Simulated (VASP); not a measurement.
The input files of a VASP run:

**INCAR**
```
SYSTEM = ZrB2
PREC = Accurate
ENCUT = 520
EDIFF = 1E-6
NELM = 100
ALGO = Normal
LREAL = .FALSE.
LASPH = .TRUE.
ISMEAR = 1
SIGMA = 0.1
GGA = PE
LMAXMIX = 4
LWAVE = .FALSE.
LCHARG = .FALSE.
ISIF = 2
IBRION = 2
NSW = 40
EDIFFG = 0.01
```

**POSCAR**
```
ZrB2
1
    1.6167000000    -2.8002070000     0.0000000000
    1.6167000000     2.8002070000     0.0000000000
    0.0000000000     0.0000000000     3.6006000000
Zr B
1 2
Direct
  0.0281847255   0.0460405483   0.0000000000
  0.3333330000   0.6666670000   0.5000000000
  0.6666670000   0.3333330000   0.5000000000
```

### KPOINTS
```
Automatic mesh
0
Gamma
8 8 7
0 0 0
```

POTCAR, in this order: Zr_sv B (PBE.64 set). Program: vasp_std.

Q: Does this input run properly? What does VASP do?

A: There is a fault: EDIFFG is positive, so the stop tests the energy change and not the forces. The run ends without an error. Against the sound run, the energy per atom (σ→0) stays essentially unchanged; the pressure is nearly the same; the largest force rises by 0.045 eV/Å.

File standard output:
```
 POSCAR found type information on POSCAR ZrB
 POSCAR found :  2 types and       3 ions
 Reading from existing POTCAR
 Reading from existing POTCAR
 LDA part: xc-table for (Slater+PW92), standard interpolation
 POSCAR, INCAR and KPOINTS ok, starting setup
 WAVECAR not read
 entering main loop
       N       E                     dE             d eps       ncg     rms          rms(c)
DAV:   1     0.103083015495E+03    0.10308E+03   -0.95731E+03  3536   0.136E+03
DAV:   2    -0.214704257995E+02   -0.12455E+03   -0.12100E+03  4056   0.334E+02
DAV:   3    -0.273226928047E+02   -0.58523E+01   -0.57716E+01  6228   0.599E+01
DAV:   4    -0.274271941506E+02   -0.10450E+00   -0.10446E+00  4411   0.766E+00
DAV:   5    -0.274291031288E+02   -0.19090E-02   -0.19089E-02  5586   0.822E-01    0.192E+01
DAV:   6    -0.248408191776E+02    0.25883E+01   -0.79394E+00  4529   0.192E+01    0.758E+00
DAV:   7    -0.248204268374E+02    0.20392E-01   -0.84215E-01  5421   0.586E+00    0.281E+00
DAV:   8    -0.248200908988E+02    0.33594E-03   -0.77458E-02  4333   0.256E+00    0.712E-01
DAV:   9    -0.248181455184E+02    0.19454E-02   -0.13269E-02  4751   0.930E-01    0.137E-01
DAV:  10    -0.248181287428E+02    0.16776E-04   -0.78985E-04  4592   0.262E-01    0.377E-02
DAV:  11    -0.248181429170E+02   -0.14174E-04   -0.29268E-05  4985   0.652E-02    0.102E-02
DAV:  12    -0.248181427812E+02    0.13576E-06   -0.13885E-06  3170   0.129E-02
   1 F= -.24818143E+02 E0= -.24818044E+02  d E =-.248181E+02
 curvature:   0.00 expect dE= 0.000E+00 dE for cont linesearch  0.000E+00
 trial: gam= 0.00000 g(F)=  0.148E+00 g(S)=  0.000E+00 ort = 0.000E+00 (trialstep = 0.100E+01)
 search vector abs. value=  0.148E+00
 bond charge predicted
       N       E                     dE             d eps       ncg     rms          rms(c)
DAV:   1    -0.248550023722E+02   -0.36859E-01   -0.17694E+01  3546   0.502E+01    0.526E-01
DAV:   2    -0.249071490296E+02   -0.52147E-01   -0.57032E-01  4621   0.758E+00    0.283E-01
DAV:   3    -0.249069963208E+02    0.15271E-03   -0.41875E-03  5132   0.552E-01    0.161E-01
DAV:   4    -0.249068634960E+02    0.13282E-03   -0.60094E-04  4689   0.218E-01    0.239E-02
DAV:   5    -0.249068694598E+02   -0.59637E-05   -0.31571E-05  4226   0.488E-02    0.112E-02
DAV:   6    -0.249068701055E+02   -0.64568E-06   -0.34807E-06  4546   0.181E-02
   2 F= -.24906870E+02 E0= -.24906735E+02  d E =-.887273E-01
 trial-energy change:   -0.088727  1 .order   -0.088865   -0.147831   -0.029898
 step:   1.2535(harm=  1.2535)  dis= 0.04183  next Energy=   -24.910797 (dE=-0.927E-01)
 bond charge predicted
       N       E                     dE             d eps       ncg     rms          rms(c)
DAV:   1    -0.249079655958E+02   -0.10961E-02   -0.11283E+00  3581   0.127E+01    0.125E-01
DAV:   2    -0.249107168790E+02   -0.27513E-02   -0.30549E-02  4556   0.184E+00    0.621E-02
DAV:   3    -0.249107033700E+02    0.13509E-04   -0.20866E-04  4795   0.126E-01    0.322E-02
DAV:   4    -0.249106989102E+02    0.44598E-05   -0.31596E-05  4651   0.476E-02    0.504E-03
DAV:   5    -0.249106992353E+02   -0.32518E-06   -0.17420E-06  4024   0.106E-02
   3 F= -.24910699E+02 E0= -.24910567E+02  d E =-.925565E-01
 curvature:  -0.63 expect dE=-0.135E-03 dE for cont linesearch -0.282E-06
 trial: gam=-0.00029 g(F)=  0.215E-03 g(S)=  0.000E+00 ort = 0.258E-03 (trialstep = 0.105E+01)
 search vector abs. value=  0.215E-03
 reached required accuracy - stopping structural energy minimisation
```

**OUTCAR**
```
------------------------ aborting loop because EDIFF is reached ----------------------------------------
  FORCE on cell =-STRESS in cart. coord.  units (eV):
  Direction    XX          YY          ZZ          XY          YZ          ZX
  --------------------------------------------------------------------------------------
  Total       -2.5424297     -2.5155642     -2.1391023     -0.0132103      0.0000000      0.0000000
  in kB     -124.9496635   -123.6293346   -105.1278273     -0.6492288      0.0000000      0.0000000
  external PRESSURE =    -117.9022751 kB  Pullay stress =       0.0000000 kB
  volume of cell :       32.60
      direct lattice vectors                 reciprocal lattice vectors
     1.616700000 -2.800207000  0.000000000     0.309271974 -0.178558228  0.000000000
     1.616700000  2.800207000  0.000000000     0.309271974  0.178558228  0.000000000
     0.000000000  0.000000000  3.600600000     0.000000000  0.000000000  0.277731489
 POSITION                                       TOTAL-FORCE (eV/Angst)
 -----------------------------------------------------------------------------------
      0.04027      0.01678      0.00000        -0.004109     -0.001812      0.000000
      1.65853      0.95194      1.80030        -0.031416     -0.032128      0.000000
      1.65461     -0.91873      1.80030         0.035525      0.033939      0.000000
 -----------------------------------------------------------------------------------
    total drift:                                0.000036     -0.000025     -0.000000
  FREE ENERGIE OF THE ION-ELECTRON SYSTEM (eV)
  ---------------------------------------------------
  free  energy   TOTEN  =       -24.9106992353 eV

  energy  without entropy=      -24.9103021446  energy(sigma->0) =      -24.91056687

 reached required accuracy - stopping structural energy minimisation
```
(Selected blocks of OUTCAR.)

To mend it, set EDIFFG = -0.01.

The mended run (PBE GGA, plane waves, VASP's PBE PAW potentials (set 64)) converges, and its OSZICAR ends with
```
   7 F= -.24910829E+02 E0= -.24910690E+02  d E =-.347965E-04
```

The compound is ZrB2 in the AlB2 type structure. In the starting cell atoms are displaced from their ideal sites.
